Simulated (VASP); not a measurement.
These are vdW-DF-cx, VASP's PBE PAW potentials (set 64) (plane waves; VASP 6.6.1) values and carry that method's errors.

The input files of a VASP run:

**POSCAR**
```
Zr
3.1857990
  0.5000000076  -0.8660254005   0.0000000000
  0.5000000076   0.8660254005   0.0000000000
  0.0000000000   0.0000000000   1.6117448080
Zr
2
direct
  0.3333330000   0.6666670000   0.2500000000
  0.6666670000   0.3333330000   0.7500000000
```

### INCAR
```
AGGAC=0.0
ALGO=Normal
EDIFF=1E-7
ENCUT=520
GGA=CX
ICHARG=11
ISMEAR=0
LASPH=.TRUE.
LCHARG=.FALSE.
LMAXMIX=4
LORBIT=11
LREAL=.FALSE.
LUSE_VDW=.TRUE.
LWAVE=.FALSE.
NELM=100
PREC=Accurate
SIGMA=0.05
SYSTEM=Zr
```

KPOINTS:
```
k-points along high-symmetry lines
10
Line-mode
Reciprocal
  0.000000   0.000000   0.000000 ! GAMMA
  0.000000   0.500000   0.000000 ! M

  0.000000   0.500000   0.000000 ! M
 -0.333333   0.666667   0.000000 ! K

 -0.333333   0.666667   0.000000 ! K
  0.000000   0.000000   0.000000 ! GAMMA

  0.000000   0.000000   0.000000 ! GAMMA
  0.000000   0.000000   0.500000 ! A

  0.000000   0.000000   0.500000 ! A
  0.000000   0.500000   0.500000 ! L

  0.000000   0.500000   0.500000 ! L
 -0.333333   0.666667   0.500000 ! H

 -0.333333   0.666667   0.500000 ! H
  0.000000   0.000000   0.500000 ! A

  0.000000   0.500000   0.500000 ! L
  0.000000   0.500000   0.000000 ! M

 -0.333333   0.666667   0.500000 ! H
 -0.333333   0.666667   0.000000 ! K
```

POTCAR, in this order: Zr_sv (PBE.64 set). Program: vasp_std. Read from the step before: CHGCAR.

What VASP printed:

File OUTCAR:
```
 ion  position               nearest neighbor table
   1  0.333  0.667  0.250-   2 3.16   2 3.16   2 3.16   2 3.16   2 3.16   2 3.16
   2  0.667  0.333  0.750-   1 3.16   1 3.16   1 3.16   1 3.16   1 3.16   1 3.16
  LATTYP: Found a hexagonal cell.
 ALAT       =     3.1857990031
 C/A-ratio  =     1.6117448064
 Subroutine PRICEL returns:
 Original cell was already a primitive cell.
 Subroutine GETGRP returns: Found 24 space group operations
The static configuration has the point symmetry D_3d.
 The point group associated with its full space group is D_6h.
The dynamic configuration has the point symmetry D_3d.
 Subroutine INISYM returns: Found 24 space group operations
   k-points           NKPTS =     90   k-points in BZ     NKDIM =     90   number of bands    NBANDS=     16
   number of dos      NEDOS =    301   number of ions     NIONS =      2
   total plane-waves  NPLWV =  23040
   dimension x,y,z NGX =    24 NGY =   24 NGZ =   40
   dimension x,y,z NGXF=    48 NGYF=   48 NGZF=   80
   ions per type =               2
   PREC   = accura    normal or accurate (medium, high low for compatibility)
   ISTART =      0    job   : 0-new  1-cont  2-samecut
   ICHARG =     11    charge: 1-file 2-atom 10-const
   ISPIN  =      1    spin polarized calculation?
   LNONCOLLINEAR =      F non collinear calculations
   LSORBIT =      F    spin-orbit coupling
   INIWAV =      1    electr: 0-lowe 1-rand  2-diag
   ENCUT  =  520.0 eV  38.22 Ry    6.18 a.u.   5.92  5.92  9.55*2*pi/ulx,y,z
   NELM   =    100;   NELMIN=  2; NELMDL= -5     # of ELM steps
   EDIFF  = 0.1E-06   stopping-criterion for ELM
   LREAL  =      F    real-space projection
   NLSPLINE    = F    spline interpolate recip. space projectors
   LMAXMIX     =    4 max onsite mixed and CHGCAR
   VOSKOWN=      0    Vosko Wilk Nusair interpolation
   EDIFFG = 0.1E-05   stopping-criterion for IOM
   NSW    =      0    number of steps for IOM
   NBLOCK =      1;   KBLOCK =      1    inner block; outer block
   IBRION =     -1    ionic relax: 0-MD 1-quasi-New 2-CG
   NFREE  =      0    steps in history (QN), initial steepest desc. (CG)
   ISIF   =      2    stress and relaxation
   ISYM   =      2    0-nonsym 1-usesym 2-fastsym
   TEIN   =    0.0    initial temperature
   TEBEG  =    0.0;   TEEND  =   0.0 temperature during run
   SMASS  =  -3.00    Nose mass-parameter (am)
   PSTRESS=    0.0 pullay stress
   NELECT =      24.0000    total number of electrons
   EFERMI =   0.00;   METHOD = LEGACY
   ISMEAR =     0;   SIGMA  =   0.05  broadening in eV -4-tet -1-fermi 0-gaus
   IALGO  =     38    algorithm
   LDIAG  =      T    sub-space diagonalisation (order eigenvalues)
   IMIX   =      4    mixing-type and parameters
     AMIX     =   0.40;   BMIX     =  1.00
     AMIX_MAG =   1.60;   BMIX_MAG =  1.00
     AMIN     =   0.10
   GGA     = CX    functional components
   VOSKOWN =     0    Vosko Wilk Nusair interpolation
   LHFCALC =     F    Hartree Fock is set to
   LHFONE  =     F    Hartree Fock one center treatment
   AEXX    =    0.0000 exact exchange contribution
   LUSE_VDW   =     T    switch on vdW DFT
   IVDW    =     0    specifies the selected vdW correction
   LEPSILON=     F    determine dielectric tensor
   LRPA    =     F    only Hartree local field effects (RPA)
  energy-cutoff  :      520.00
  volume of cell :       45.13
      direct lattice vectors                 reciprocal lattice vectors
     1.592899524 -2.758982855  0.000000000     0.313892994 -0.181226208  0.000000000
     1.592899524  2.758982855  0.000000000     0.313892994  0.181226208  0.000000000
     0.000000000  0.000000000  5.134694997     0.000000000  0.000000000  0.194753535
 k-point     1 :   0.0000 0.0000 0.0000  plane waves:    1213
 k-point     2 :   0.0000 0.0556 0.0000  plane waves:    1205
 k-point     3 :   0.0000 0.1111 0.0000  plane waves:    1201
 k-point     4 :   0.0000 0.1667 0.0000  plane waves:    1198
 k-point     5 :   0.0000 0.2222 0.0000  plane waves:    1208
 k-point     6 :   0.0000 0.2778 0.0000  plane waves:    1214
 k-point     7 :   0.0000 0.3333 0.0000  plane waves:    1212
...
```

File OSZICAR:
```
       N       E                     dE             d eps       ncg     rms          rms(c)
DAV:   1     0.230605349261E+03    0.23061E+03   -0.13849E+04  2896   0.149E+03
DAV:   2     0.222445329586E+01   -0.22838E+03   -0.22605E+03  3720   0.418E+02
DAV:   3    -0.121088739652E+02   -0.14333E+02   -0.14216E+02  5416   0.787E+01
DAV:   4    -0.124146235251E+02   -0.30575E+00   -0.30540E+00  3208   0.125E+01
DAV:   5    -0.124242118870E+02   -0.95884E-02   -0.95878E-02  4464   0.145E+00
DAV:   6    -0.124242749459E+02   -0.63059E-04   -0.63060E-04  3312   0.145E-01
DAV:   7    -0.124242761343E+02   -0.11884E-05   -0.11886E-05  4600   0.162E-02
DAV:   8    -0.124242761487E+02   -0.14363E-07   -0.14702E-07  3088   0.200E-03
   1 F= -.12424276E+02 E0= -.12422505E+02  d E =-.354227E-02
```

### OUTCAR
```
 val. band max:        9.3102292013   @ k =  -0.0741   0.1481   0.0000

 cond. band min:       9.3270310926   @ k =  -0.3333   0.6667   0.2778



 k-point     1 :       0.0000    0.0000    0.0000
  band No.  band energies     occupation
      1     -39.4569      2.00000
      2     -39.2877      2.00000
      3     -18.0600      2.00000
      4     -17.0920      2.00000
      5     -17.0920      2.00000
      6     -16.9683      2.00000
      7     -16.9454      2.00000
      8     -16.9454      2.00000
      9       3.5438      2.00000
     10       6.1214      2.00000
     11      10.1260      0.00000
     12      10.1261      0.00000
     13      10.1577      0.00000
     14      10.4589      0.00000
     15      10.8230      0.00000
     16      10.8230      0.00000

 k-point     2 :       0.0000    0.0556    0.0000
  band No.  band energies     occupation
      1     -39.4528      2.00000
      2     -39.2858      2.00000
      3     -18.0495      2.00000
      4     -17.1164      2.00000
      5     -17.0998      2.00000
      6     -16.9725      2.00000
      7     -16.9707      2.00000
      8     -16.9486      2.00000
      9       3.6351      2.00000
     10       6.2066      2.00000
     11       9.8257      0.00000
     12      10.2106      0.00000
     13      10.2684      0.00000
     14      10.4062      0.00000
     15      10.7402      0.00000
     16      10.9028      0.00000

 k-point     3 :       0.0000    0.1111    0.0000
  band No.  band energies     occupation
      1     -39.4408      2.00000
      2     -39.2805      2.00000
      3     -18.0186      2.00000
      4     -17.1868      2.00000
      5     -17.1221      2.00000
      6     -17.0428      2.00000
      7     -16.9850      2.00000
      8     -16.9584      2.00000
      9       3.9007      2.00000
     10       6.4462      2.00000
     11       9.4463      0.00056
     12       9.7841      0.00000
     13      10.4616      0.00000
     14      10.4814      0.00000
...
```

The density is held fixed in this step, so its total energy and stress have no physical meaning.

The solid is Zr in the hcp structure, a metal. The printed band edges are only the highest filled and lowest empty levels at the sampled points of the path, so the small spacing between them is no band gap. It was relaxed first.
